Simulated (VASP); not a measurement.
# Si5I: relaxation of the atoms with r2SCAN+rVV10

Si5I, a slab with vacuum:

```
Si I
1.0
     3.84045    0.00000    0.00000
    -1.92023    3.32593    0.00000
     0.00000    0.00000   32.24676
Si I
10 2
Cartesian
  0.0000 0.0000 9.4600
  1.9202 1.1086 10.2439
  1.9202 1.1086 12.5957
  0.0000 2.2173 13.3797
  0.0000 2.2173 15.7315
  0.0000 0.0000 16.5154
  0.0000 0.0000 18.8671
  1.9202 1.1086 19.6510
  1.9202 1.1086 22.0028
  0.0000 2.2173 22.7868
  0.0000 2.2173 25.2468
  0.0000 0.0000 7.0000
```

The cell was built by a generator and needn't be a form met in nature.

```json
{
  "Program": "VASP 6.6.1",
  "Task": "relaxation of the atoms",
  "Functional": "r2SCAN",
  "Dispersion": "rVV10",
  "Potentials or basis": "VASP PAW PBE potentials, release 64 (Si, I)",
  "Cutoff": "520 eV",
  "k mesh": "10 × 10 × 1",
  "Occupations": "gaussian, width 0.03 eV",
  "Spin": "no spin polarisation",
  "Dipole correction": "yes",
  "Further INCAR settings": "ALGO = Normal; EDIFF = 1e-06; IBRION = 2; EDIFFG = -0.01; NSW = 90"
}
```

| Property | Result |
| --- | --- |
| Energy gained by relaxing | 0.5 meV/atom |
| Ionic steps | 9 |
| Largest force after relaxing | 0.008 eV/Å |
| Band gap on the k mesh | 0.53 eV, indirect (least direct gap 1.38 eV) |

Forces in eV/Å, atoms in the order of the input:
```
Si   0.000  0.000  0.005
Si   0.000  0.000  0.005
Si   0.000  0.000  0.004
Si   0.000  0.000  0.008
Si   0.000  0.000  0.007
Si   0.000  0.000 -0.007
Si   0.000  0.000 -0.008
Si   0.000  0.000 -0.004
Si   0.000  0.000 -0.005
Si   0.000  0.000 -0.005
I    0.000  0.000 -0.008
I    0.000  0.000  0.008
```

Step by step:
```csv
step,energy change (eV),largest force (eV/Å),pressure (GPa)
1,0.0000,0.1886,0.72
2,-0.0040,0.0599,0.82
3,-0.0043,0.0781,0.85
4,-0.0051,0.0267,0.87
5,-0.0053,0.0377,0.88
6,-0.0055,0.0137,0.89
7,-0.0055,0.0170,0.89
8,-0.0055,0.0180,0.89
9,-0.0056,0.0082,0.90
```

Final structure:
```cif
data_structure
_symmetry_space_group_name_H-M 'P 1'
_symmetry_Int_Tables_number 1
_cell_length_a 3.8405
_cell_length_b 3.8405
_cell_length_c 32.2468
_cell_angle_alpha 90.000
_cell_angle_beta 90.000
_cell_angle_gamma 120.000
_cell_volume 411.89
loop_
_atom_site_label
_atom_site_type_symbol
_atom_site_fract_x
_atom_site_fract_y
_atom_site_fract_z
_atom_site_occupancy
Si1 Si 0.00000 0.00000 0.29355 1
Si2 Si 0.66667 0.33333 0.31734 1
Si3 Si 0.66667 0.33333 0.39038 1
Si4 Si 0.33333 0.66667 0.41478 1
Si5 Si 0.33333 0.66667 0.48779 1
Si6 Si 0.00000 0.00000 0.51221 1
Si7 Si 0.00000 0.00000 0.58522 1
Si8 Si 0.66667 0.33333 0.60962 1
Si9 Si 0.66667 0.33333 0.68266 1
Si10 Si 0.33333 0.66667 0.70645 1
I1 I 0.33333 0.66667 0.78233 1
I2 I 0.00000 0.00000 0.21767 1
```

Levels at points of the mesh, in eV from the valence-band top:
```
           k point  band 25  band 26  band 27  band 28  band 29  band 30
(0.00, 0.00, 0.00)    -0.04     0.00     0.00     1.47     1.61     1.76
(0.50, 0.00, 0.00)    -1.99    -0.95    -0.93     0.54     0.79     0.91
```

Wall time 70 min on 4 MPI ranks on Intel(R) Xeon(R) 6975P-C (Granite Rapids) (shared host), peak memory 1.4 GiB a rank.

Caveat: the PAW data sets were made with another functional, which shifts forces and pressure a little; spin-orbit coupling is left out, which moves the levels of the heavy elements. r2SCAN opens gaps a little over a GGA but as a rule still falls short of measured ones.
